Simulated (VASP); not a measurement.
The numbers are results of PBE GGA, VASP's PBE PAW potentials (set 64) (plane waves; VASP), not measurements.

A VASP calculation is set up with these files.

**INCAR**
```
PSTRESS  =  150
ISIF  =  3
IBRION  =  2   ! conjugate gradients
ENCUT  =  480   ! plane-wave cut-off (eV)
SYSTEM  =  KCl
PREC  =  Accurate
SIGMA  =  0.05   ! width (eV)
ALGO  =  Normal   ! blocked Davidson
NSW  =  40
LREAL  =  .False.   ! projection in real space or not
LWAVE  =  .False.
GGA  =  PE   ! PBE
EDIFF  =  1E-7   ! SCF stop (eV)
NELM  =  100   ! most electronic steps
LASPH  =  .True.   ! aspherical one-centre terms
EDIFFG  =  -0.01   ! ionic stop
ISMEAR  =  0
LCHARG  =  .False.
```

### POSCAR
```
KCl
1.0
  0.0000000000   2.8214569038   2.8214569038
  2.8214569038   0.0000000000   2.8214569038
  2.8214569038   2.8214569038   0.0000000000
K Cl
1 1
Cartesian
  0.0000000000   0.0000000000   0.0000000000
  2.8214569038   2.8214569038   2.8214569038
```

**KPOINTS**
```
Automatic mesh
0
Gamma
8 8 8
0 0 0
```

POTCAR, in this order: K_sv Cl (PBE.64 set). Program: vasp_std.

The run wrote:

### OUTCAR
```
 ion  position               nearest neighbor table
   1  0.000  0.000  0.000-   2 2.82   2 2.82   2 2.82   2 2.82   2 2.82   2 2.82
   2  0.500  0.500  0.500-   1 2.82   1 2.82   1 2.82   1 2.82   1 2.82   1 2.82
  LATTYP: Found a face centered cubic cell.
 ALAT       =     5.6429138076
 Subroutine PRICEL returns:
 Original cell was already a primitive cell.
 Subroutine GETGRP returns: Found 48 space group operations
The static configuration has the point symmetry O_h .
The dynamic configuration has the point symmetry O_h .
 Subroutine INISYM returns: Found 48 space group operations
 Subroutine IBZKPT returns following result:
 Found     29 irreducible k-points:

 Following reciprocal coordinates:
            Coordinates               Weight
  0.000000  0.000000  0.000000      1.000000
  0.125000  0.000000  0.000000      8.000000
  0.250000  0.000000  0.000000      8.000000
  0.375000  0.000000  0.000000      8.000000
  0.500000  0.000000  0.000000      4.000000
  0.125000  0.125000  0.000000      6.000000
  0.250000  0.125000  0.000000     24.000000
  0.375000  0.125000  0.000000     24.000000
  0.500000  0.125000  0.000000     24.000000
 -0.375000  0.125000  0.000000     24.000000
 -0.250000  0.125000  0.000000     24.000000
 -0.125000  0.125000  0.000000     12.000000
  0.250000  0.250000  0.000000      6.000000
  0.375000  0.250000  0.000000     24.000000
  0.500000  0.250000  0.000000     24.000000
 -0.375000  0.250000  0.000000     24.000000
 -0.250000  0.250000  0.000000     12.000000
  0.375000  0.375000  0.000000      6.000000
  0.500000  0.375000  0.000000     24.000000
 -0.375000  0.375000  0.000000     12.000000
  0.500000  0.500000  0.000000      3.000000
  0.375000  0.250000  0.125000     24.000000
  0.500000  0.250000  0.125000     48.000000
 -0.375000  0.250000  0.125000     24.000000
...
```

### OSZICAR
```
       N       E                     dE             d eps       ncg     rms          rms(c)
DAV:   1     0.106386265373E+03    0.10639E+03   -0.74003E+03   696   0.117E+03
DAV:   2    -0.956108406188E+00   -0.10734E+03   -0.98883E+02   912   0.285E+02
DAV:   3    -0.624418784782E+01   -0.52881E+01   -0.52598E+01   912   0.587E+01
DAV:   4    -0.640635823934E+01   -0.16217E+00   -0.16197E+00  1132   0.992E+00
DAV:   5    -0.640824539767E+01   -0.18872E-02   -0.18870E-02   920   0.101E+00    0.649E+00
DAV:   6    -0.615402832793E+01    0.25422E+00   -0.48328E-01   816   0.462E+00    0.497E+00
DAV:   7    -0.614259503202E+01    0.11433E-01   -0.16282E-01   896   0.273E+00    0.242E+00
DAV:   8    -0.615075837970E+01   -0.81633E-02   -0.21846E-02   912   0.142E+00    0.318E-01
DAV:   9    -0.615080940577E+01   -0.51026E-04   -0.46693E-04   940   0.194E-01    0.127E-01
DAV:  10    -0.615126794101E+01   -0.45854E-03   -0.68904E-04   780   0.205E-01    0.514E-02
DAV:  11    -0.615126560383E+01    0.23372E-05   -0.27020E-05   908   0.517E-02    0.106E-02
DAV:  12    -0.615126719973E+01   -0.15959E-05   -0.60847E-06   844   0.223E-02    0.693E-03
DAV:  13    -0.615126747066E+01   -0.27093E-06   -0.14651E-06   896   0.110E-02    0.222E-03
DAV:  14    -0.615126738131E+01    0.89350E-07   -0.86150E-08   656   0.273E-03
   1 F= -.19456386E+01 E0= -.19456386E+01  d E =-.194564E+01
       N       E                     dE             d eps       ncg     rms          rms(c)
DAV:   1    -0.614145196668E+01    0.98155E-02   -0.13815E-02   856   0.125E+00    0.155E-01
DAV:   2    -0.614099165292E+01    0.46031E-03   -0.10920E-03   864   0.326E-01    0.656E-02
DAV:   3    -0.614087412099E+01    0.11753E-03   -0.38195E-04  1176   0.176E-01    0.511E-02
DAV:   4    -0.614088162117E+01   -0.75002E-05   -0.13725E-05  1172   0.242E-02    0.236E-02
DAV:   5    -0.614088721945E+01   -0.55983E-05   -0.10516E-05  1160   0.180E-02    0.365E-03
DAV:   6    -0.614088722696E+01   -0.75145E-08   -0.31569E-07   840   0.613E-03
   2 F= -.19456568E+01 E0= -.19456568E+01  d E =-.181539E-04
       N       E                     dE             d eps       ncg     rms          rms(c)
DAV:   1    -0.614473921803E+01   -0.38520E-02   -0.18033E-03   848   0.451E-01    0.559E-02
DAV:   2    -0.614468230957E+01    0.56908E-04   -0.14154E-04   856   0.117E-01    0.235E-02
DAV:   3    -0.614466775940E+01    0.14550E-04   -0.49248E-05  1176   0.633E-02    0.185E-02
DAV:   4    -0.614466685521E+01    0.90419E-06   -0.17973E-06  1172   0.862E-03    0.857E-03
DAV:   5    -0.614466577632E+01    0.10789E-05   -0.14084E-06  1160   0.660E-03    0.134E-03
DAV:   6    -0.614466573238E+01    0.43930E-07   -0.36668E-08   548   0.221E-03
   3 F= -.19456659E+01 E0= -.19456659E+01  d E =-.272566E-04
```

File OUTCAR:
```
------------------------ aborting loop because EDIFF is reached ----------------------------------------
  FORCE on cell =-STRESS in cart. coord.  units (eV):
  Direction    XX          YY          ZZ          XY          YZ          ZX
  --------------------------------------------------------------------------------------
  Total        4.1988600      4.1988600      4.1988600      0.0000000      0.0000000     -0.0000000
  in kB      149.9950020    149.9950020    149.9950020      0.0000000      0.0000000     -0.0000000
  external PRESSURE =      -0.0049980 kB  Pullay stress =     150.0000000 kB
  volume of cell :       44.85
      direct lattice vectors                 reciprocal lattice vectors
     0.000000000  2.819973732  2.819973732    -0.177306616  0.177306616  0.177306616
     2.819973732  0.000000000  2.819973732     0.177306616 -0.177306616  0.177306616
     2.819973732  2.819973732 -0.000000000     0.177306616  0.177306616 -0.177306616
  FREE ENERGIE OF THE ION-ELECTRON SYSTEM (eV)
  ---------------------------------------------------
  free  energy   TOTEN  =        -6.1446657324 eV

  energy  without entropy=       -6.1446657324  energy(sigma->0) =       -6.14466573
  enthalpy is  TOTEN    =        -1.9456658630 eV   P V=        4.1989998694

 reached required accuracy - stopping structural energy minimisation
```
(Selected blocks of OUTCAR.)

### CONTCAR
```
KCl
   1.00000000000000
     0.0000000000000000    2.8199737322661278    2.8199737322661278
     2.8199737322661278    0.0000000000000000    2.8199737322661278
     2.8199737322661278    2.8199737322661278   -0.0000000000000000
  K               Cl
     1     1
Direct
     0.0000000000000000    0.0000000000000000    0.0000000000000000
     0.5000000000000000    0.5000000000000000    0.5000000000000000
```

The compound is KCl in the rock salt structure. This run relaxes it under an external pressure of 15 GPa, where real KCl takes the CsCl structure instead, so the result is for a metastable phase. Symmetry was kept, so distortions that lower it aren't found.
